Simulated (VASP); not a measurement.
Write the native input for VASP 6.6.1 that does the following.

| Item | Value |
| --- | --- |
| Task | single point |
| Functional | PBE |
| Potentials or basis | VASP PAW PBE potentials, release 64 (Lu, Br, O) |
| Cutoff | 520 eV |
| k mesh | 4 × 4 × 2 |
| Occupations | fermi-dirac, width 0.05 eV |
| Spin | no spin polarisation |
| Dipole correction | no |
| Further INCAR settings | ALGO = Normal; EDIFF = 1e-06; NBANDS = 34 |

The structure of LuBr2O2 (a cell with a defect) lies in POSCAR:

```
LuBr2O2
1.0
    3.7526900000     -0.0007660000      0.0033560000
   -0.0007660000      3.7455880000      0.0009040000
    0.0074470000      0.0020060000      8.2894280000
Lu Br O
1 2 2
Direct
    0.7333530238      0.7801184354      0.3656522067
    0.2154363866      0.2103607476      0.1666661233
    0.7356614285      0.7082534145      0.8160649757
    0.5329133950      0.2900005649      0.4210248744
    0.2287984223      0.7134468894      0.4188195128
```

The cell was built by a generator and needn't be a form met in nature.

One way to write it, as run:

INCAR

```
SYSTEM = LuBr2O2
PREC = Accurate
ENCUT = 520
EDIFF = 1E-6
ISMEAR = -1
SIGMA = 0.05
LREAL = .FALSE.
LASPH = .TRUE.
NELM = 100
ALGO = Normal
ISIF = 2
LWAVE = .FALSE.
LCHARG = .FALSE.
GGA = PE
NBANDS = 34
```

KPOINTS

```
regular mesh
0
G
  4 4 2
  0 0 0
```

Potentials or basis: VASP PAW PBE potentials, release 64 (Lu, Br, O).

Command:

```bash
$ cat potpaw_PBE.64/Lu/POTCAR potpaw_PBE.64/Br/POTCAR potpaw_PBE.64/O/POTCAR > POTCAR
$ mpirun -np 1 vasp_std > vasp.out
```

It gave:

```
Pressure               : 10.9 GPa
Largest force          : 2.793 eV/Å
Band gap on the k mesh : none (metal or under the smearing width)
```

Caveat: the k mesh is coarse (spacing up to 0.42 Å⁻¹), so the values aren't converged; an odd number of electrons without spin polarisation forces a metal; a magnetic or distorted state may lie lower.

Run time: 63 s on 1 thread of Intel(R) Xeon(R) 6975P-C (Granite Rapids) (shared host), peak memory 0.26 GiB.
